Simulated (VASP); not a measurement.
Energy against volume of EuS (rock salt). These are PBE GGA with D3 dispersion (Becke-Johnson damping), VASP's PBE PAW potentials (set 64) (plane waves; VASP 6.6.1) values and carry that method's errors. Run with 520 eV cut-off, 8×8×8 Γ-centred mesh, Gaussian smearing of 0.050 eV, potentials Eu_2 S.

The 4f electrons are frozen in the core of the lanthanide potential, so 4f levels, which can set the real gap, and their magnetism are missing.

| V (Å³/atom) | E (eV/atom) |
|---|---|
| 22.918 | -5.65056 |
| 23.649 | -5.66538 |
| 24.381 | -5.67005 |
| 25.112 | -5.66607 |

Task: Fit these four points and predict the energy of the run at 25.844 Å³/atom.

Result: A cubic in V^(−2/3), the third-order Birch-Murnaghan form, passes through the four points with V0 = 24.39 Å³/atom and B0 = 63 GPa, and gives -5.6547 eV/atom there. The run gave -5.6547 eV/atom, -0.0 meV/atom from the fit; all five points give B0 = 63 GPa.

The compound is EuS in the rock salt structure. It was relaxed first, which changed the volume by -8 %.
